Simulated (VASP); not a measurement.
Calculation: PBE GGA, VASP's PBE PAW potentials (set 64) (plane waves; VASP 6.6.1).

A VASP calculation is set up with these files.

### INCAR
```
! general
SYSTEM  = TeW
PREC    = Accurate
ENCUT   = 400   ! plane-wave cut-off (eV)
LREAL   = .False.   ! projection in real space or not
LASPH   = .True.   ! aspherical one-centre terms
NELECT  = 19.5

! electronic loop
EDIFF   = 1E-6   ! SCF stop (eV)
NELM    = 100   ! most electronic steps
ALGO    = Normal   ! blocked Davidson
LMAXMIX = 6   ! l cut-off of mixed one-centre charges

! smearing
ISMEAR  = 0
SIGMA   = 0.05   ! width (eV)

! functional
GGA     = PE

! ions
ISIF    = 2   ! forces and stress, cell fixed

! output
LWAVE   = .False.
LCHARG  = .False.
```

KPOINTS:
```
Automatic mesh
0
Gamma
7 7 7
0 0 0
```

**POSCAR**
```
TeW
1
    0.0000000000     3.0144170000     3.0144170000
    3.0144170000     0.0000000000     3.0144170000
    3.0144170000     3.0144170000     0.0000000000
Te W
1 1
Direct
  0.0000000000   0.0000000000   0.0000000000
  0.5000000000   0.5000000000   0.5000000000
```

POTCAR, in this order: Te W_sv (PBE.64 set). Program: vasp_std.

The cell is charged (+0.5 e), with a uniform compensating background. Its total energy and pressure therefore depend on the code's zero of the potential, and aren't those of neutral TeW. The run is not spin-polarised. Unless said otherwise, spin-orbit coupling is left out, though it shifts the bands of the heavy elements here.

Problem. Predict the energy per atom (σ→0), pressure, band gap (on the k-mesh).

Solution. 
```
Property                                                     Value
------------------------  ----------------------------------------
energy per atom (σ→0)                               -7.913 eV/atom
band gap (on the k-mesh)  none (metal, semimetal or under 0.01 eV)
pressure                                                -32.85 GPa
```

File OSZICAR:
```
...
DAV:   7    -0.158415308643E+02    0.68388E-01   -0.41334E-01   578   0.424E+00    0.172E+00
DAV:   8    -0.158324819646E+02    0.90489E-02   -0.45941E-02   662   0.135E+00    0.467E-01
DAV:   9    -0.158325936835E+02   -0.11172E-03   -0.16049E-03   676   0.272E-01    0.310E-01
DAV:  10    -0.158326917395E+02   -0.98056E-04   -0.55437E-04   614   0.243E-01    0.432E-02
DAV:  11    -0.158326813024E+02    0.10437E-04   -0.68057E-05   590   0.754E-02    0.188E-02
DAV:  12    -0.158326795007E+02    0.18017E-05   -0.23601E-06   550   0.134E-02    0.207E-03
DAV:  13    -0.158326793034E+02    0.19727E-06   -0.12086E-07   298   0.304E-03
   1 F= -.15832679E+02 E0= -.15826946E+02  d E =-.114667E-01
```

The structure was generated: TeW was put into the rocksalt type (Fm-3m), which need not be its known phase. The cell was not relaxed at this level. The run is one of a series of settings (NELECT = 19.5 against the base run), some of them coarse on purpose.
